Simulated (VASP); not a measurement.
CrO$_{2}$ (rutile) is relaxed at rising pressure, each step from the one before. Symmetry mostly holds the structure type, and other phases were not tried. The k-mesh is the same at every pressure shown.

```yaml
crystal:
  lattice:
    - [4.35550, 0.00000, 0.00000]
    - [0.00000, 4.35550, 0.00000]
    - [0.00000, 0.00000, 2.85885]
  atoms:
    - { symbol: Cr, position: [0.00000, 0.00000, 0.00000], spin: 2.0 }
    - { symbol: Cr, position: [0.50000, 0.50000, 0.50000], spin: 2.0 }
    - { symbol: O, position: [0.30293, 0.30293, 0.00000] }
    - { symbol: O, position: [0.80293, 0.19707, 0.50000] }
    - { symbol: O, position: [0.19707, 0.80293, 0.50000] }
    - { symbol: O, position: [0.69707, 0.69707, 0.00000] }
```

Calculation: LDA (Ceperley-Alder, Perdew-Zunger), VASP's LDA PAW potentials (set 64) (plane waves; VASP). Numerical set-up: 620 eV cut-off, 7×7×11 Γ-centred mesh, first-order Methfessel-Paxton smearing of 0.10 eV, potentials Cr_pv O.

The moments were started parallel, and other spin orders were not tried in this run.

| P (GPa) | V (Å³/atom) | H − H(0) (eV/atom) | space group | gap on the mesh (eV) | k-mesh |
|---|---|---|---|---|---|
| 0 | 9.04 | 0.000 | P4_2/mnm | 0.00 | 7×7×11 |
| 5 | 8.89 | 0.280 | P4_2/mnm | 0.00 | 7×7×11 |
| 10 | 8.75 | 0.556 | P4_2/mnm | 0.00 | 7×7×11 |
| 20 | 8.50 | 1.095 | P4_2/mnm | 0.00 | 7×7×11 |
| 30 | 8.29 | 1.620 | P4_2/mnm | 0.00 | 7×7×11 |
| 45 | 8.01 | 2.384 | P4_2/mnm | 0.00 | 7×7×11 |

Pressures at which the relaxation failed are left out.
